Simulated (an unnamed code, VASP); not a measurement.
# SnSe2: VASP beside the unnamed code, part 2 of 2

One calculation is typed for both programs; each brings its own data sets. How far apart do they land? Of the first pair: The cell is taken from a series of runs on this material, whose earlier steps may have relaxed, scaled, displaced or heated it; both programs get it as it stands.

VASP 6.6.1 and the unnamed code.

So far. Step 4 (Differences): The forces differ by 8.9 meV/Å r.m.s., which is 2.3 % of the r.m.s. force of 0.380 eV/Å (both taken over all components). Where the cell holds vacuum, a pressure given here is an average over it and none of the material.

## (6) VASP: single point, PBE, start cell, pair 2

Level of this step: PBE; plane waves and PAW (Sn_d, Se) (VASP).

The same cell, functional, mesh and smearing now go to VASP, with its own data sets.

Input file INCAR:

```
SYSTEM = SnSe2
PREC = Accurate
ENCUT = 400
EDIFF = 1E-06
NELM = 120
ISMEAR = 0
SIGMA = 0.1
LREAL = .FALSE.
ALGO = Normal
GGA = PE
NBANDS = 19
LORBIT = 11
LWAVE = .FALSE.
LCHARG = .FALSE.
ISIF = 2
LDIPOL = .TRUE.
IDIPOL = 3
DIPOL = 0.5 0.5 0.328
LVHAR = .TRUE.
LASPH = .TRUE.
GGA_COMPAT = .FALSE.
NELMDL = -8
KPAR = 2
```

Input file POSCAR:

```
SnSe2
1.0
    3.6803690443      0.0000000000      0.0000000000
   -1.8401845221      3.1872930877      0.0000000000
    0.0000000000      0.0000000000     30.4600000000
Sn Se
1 2
Direct
    0.3333333242      0.6666666483      0.3282994091
    0.6666666575      0.3333333150      0.3852874590
    0.6666666575      0.3333333150      0.2713113592
```

Input file KPOINTS:

```
Automatic mesh
0
Gamma
12 12 1
0 0 0
```

PAW data sets: Sn_d and Se (PBE family, release 64).

Started as:

```bash
> mpirun -np 2 vasp_std
```

Numbers of over 12 decimals in the logs are rounded to 6 here.

What it wrote:

```text
[... set-up lines as in an earlier step ...]
 entering main loop
       N       E                     dE             d eps       ncg     rms          rms(c)
DAV:   1     0.167705756362E+03    0.16771E+03   -0.95404E+03   874   0.850E+02
DAV:   2     0.735241823088E+01   -0.16035E+03   -0.15603E+03   984   0.211E+02
DAV:   3    -0.108690536740E+02   -0.18221E+02   -0.18146E+02   911   0.831E+01
DAV:   4    -0.113585701485E+02   -0.48952E+00   -0.48874E+00   987   0.168E+01
[...]
DAV:  22    -0.110074891289E+02   -0.18269E-05   -0.31203E-08   723   0.675E-04    0.235E-04
DAV:  23    -0.110074901601E+02   -0.10312E-05   -0.23972E-08   724   0.488E-04    0.321E-04
DAV:  24    -0.110074907519E+02   -0.59177E-06   -0.63384E-09   654   0.324E-04
   1 F= -.11007491E+02 E0= -.11005149E+02  d E =-.468428E-02
```

OUTCAR, selected parts (step 6):

```text
  Total        2.2987584      2.2987584      0.2967240      0.0000000     -0.0000000      0.0000000
  in kB       10.3076733     10.3076733      1.3305158      0.0000000     -0.0000000      0.0000000
  external PRESSURE =       7.3152874 kB  Pullay stress =       0.0000000 kB

 POSITION                                       TOTAL-FORCE (eV/Angst)
 -----------------------------------------------------------------------------------
      0.00000      2.12486     10.00000         0.000000      0.000000     -0.000000
      1.84018      1.06243     11.73586        -0.000000     -0.000000      0.093523
      1.84018      1.06243      8.26414        -0.000000     -0.000000     -0.093523
 -----------------------------------------------------------------------------------
    total drift:                                0.000000      0.000068     -0.000037

  FREE ENERGIE OF THE ION-ELECTRON SYSTEM (eV)
  ---------------------------------------------------
  free  energy   TOTEN  =       -11.0074907519 eV

  energy  without entropy=      -11.0028064698  energy(sigma->0) =      -11.00514861

[... 3 further parts left out ...]
[key lines of the parts left out:]
E-fermi :  -3.2232
```

The run ends at a pressure of 0.73 GPa, with forces up to 0.094 eV/Å.

## (7) Side by side

What differs besides the data sets and the points named for the pairs above, as far as they apply: the data sets hold 46 valence electrons in the unnamed code (on its PAW soft_1 files) and 26 in VASP. Total energies have different zeros and are not compared.

Forces (eV/Å; atoms numbered as in POSCAR):

```csv
atom,"unnamed code x, y, z","VASP x, y, z"
Sn1,"0.000, 0.000, 0.000","0.000, 0.000, 0.000"
Se2,"0.000, 0.000, 0.076","0.000, 0.000, 0.094"
Se3,"0.000, 0.000, -0.076","0.000, 0.000, -0.094"
```

The forces differ by 8.3 meV/Å r.m.s., which is 18.8 % of the r.m.s. force of 0.044 eV/Å (both taken over all components). Where the cell holds vacuum, a pressure given here is an average over it and none of the material.

## (8) the unnamed code: relaxation, PBE

This run makes the geometry at which the two programs are then compared.

The structure compared here is the end of the unnamed-code relaxation.

This is the run of step 5 again, met here at its other cell.

## (9) VASP: single point, PBE, relaxed atoms in a fixed cell, pair 3

The same cell, functional, mesh and smearing now go to VASP, with its own data sets.

INCAR is that of step 6.

Input file POSCAR:

```
SnSe2
1.0
    3.6803690443      0.0000000000      0.0000000000
   -1.8401845221      3.1872930877      0.0000000000
    0.0000000000      0.0000000000     30.4600000000
Sn Se
1 2
Direct
    0.3333333333      0.6666666667      0.3282994091
    0.6666666666      0.3333333334      0.3855125386
    0.6666666666      0.3333333334      0.2710862795
```

KPOINTS is that of step 6.

Started as:

```bash
> mpirun -np 2 vasp_std
```

What it wrote:

```text
[... set-up lines as in an earlier step ...]
 entering main loop
       N       E                     dE             d eps       ncg     rms          rms(c)
DAV:   1     0.167548363259E+03    0.16755E+03   -0.95389E+03   874   0.850E+02
DAV:   2     0.734203144291E+01   -0.16021E+03   -0.15589E+03   984   0.211E+02
DAV:   3    -0.108587933773E+02   -0.18201E+02   -0.18126E+02   903   0.830E+01
DAV:   4    -0.113572283326E+02   -0.49843E+00   -0.49763E+00   987   0.170E+01
[...]
DAV:  22    -0.110082350379E+02   -0.17921E-05   -0.30723E-08   713   0.700E-04    0.236E-04
DAV:  23    -0.110082360876E+02   -0.10497E-05   -0.24669E-08   737   0.498E-04    0.312E-04
DAV:  24    -0.110082367628E+02   -0.67518E-06   -0.85471E-09   667   0.340E-04
   1 F= -.11008237E+02 E0= -.11005649E+02  d E =-.517641E-02
```

Hardware: 2 MPI ranks of AMD EPYC 9R14 (Zen 4), shared host.

Parts of OUTCAR (step 9):

```text
  Total        2.2423293      2.2423293      0.0318116      0.0000000      0.0000000      0.0000000
  in kB       10.0546443     10.0546443      0.1426436      0.0000000      0.0000000      0.0000000
  external PRESSURE =       6.7506440 kB  Pullay stress =       0.0000000 kB

 POSITION                                       TOTAL-FORCE (eV/Angst)
 -----------------------------------------------------------------------------------
     -0.00000      2.12486     10.00000         0.000000     -0.000000      0.000000
      1.84018      1.06243     11.74271        -0.000000      0.000000      0.017100
      1.84018      1.06243      8.25729         0.000000      0.000000     -0.017100
 -----------------------------------------------------------------------------------
    total drift:                                0.000001     -0.000000     -0.000030

  FREE ENERGIE OF THE ION-ELECTRON SYSTEM (eV)
  ---------------------------------------------------
  free  energy   TOTEN  =       -11.0082367628 eV

  energy  without entropy=      -11.0030603565  energy(sigma->0) =      -11.00564856

[... 2 parts as in an earlier step ...]

[... 1 further part left out ...]
[key lines of the parts left out:]
E-fermi :  -3.2212
```

The run ends at a pressure of 0.68 GPa, with forces up to 0.017 eV/Å.

## (10) Side by side

What differs besides the data sets and the points named for the pairs above, as far as they apply: the data sets hold 46 valence electrons in the unnamed code (on its PAW soft_1 files) and 26 in VASP. Total energies have different zeros and are not compared.

The largest component of a force difference here is 17 meV/Å. Where the cell holds vacuum, a pressure given here is an average over it and none of the material.

## (11) Results

* r.m.s. force difference (single point, PBE, pair 1): 2.3 % of the r.m.s. force
* r.m.s. force difference (single point, PBE, start cell, pair 2): 8.3 meV/Å
* r.m.s. force difference (single point, PBE, relaxed atoms in a fixed cell, pair 3): 8.1 meV/Å

In words: The r.m.s. force difference is 2.3 % of the r.m.s. force (single point, PBE, pair 1), within the 3 % picked in this series as the mark of a large difference. The data sets hold unlike numbers of valence electrons (46 in the unnamed code and 26 in VASP), so part of the differences may come from the potentials. 12 further pairs of this series are not shown here. How closely two codes agree says nothing of how well the functional describes the real material.

[Lines on the potential files, build, host, timing and source positions are cut from VASP's logs without a mark.]

[Logs are printed without paths, hosts, clocks, repeated set-up lines and the standing remarks that a program may print on its own settings, such as how far it seeks lower states.]

[Hosts, paths, dates, database ids (printed as entryN), source tags and the programs' standing remarks are cut or masked in the printed files.]

[VASP runs that did not converge can be left out without a line of their own.]
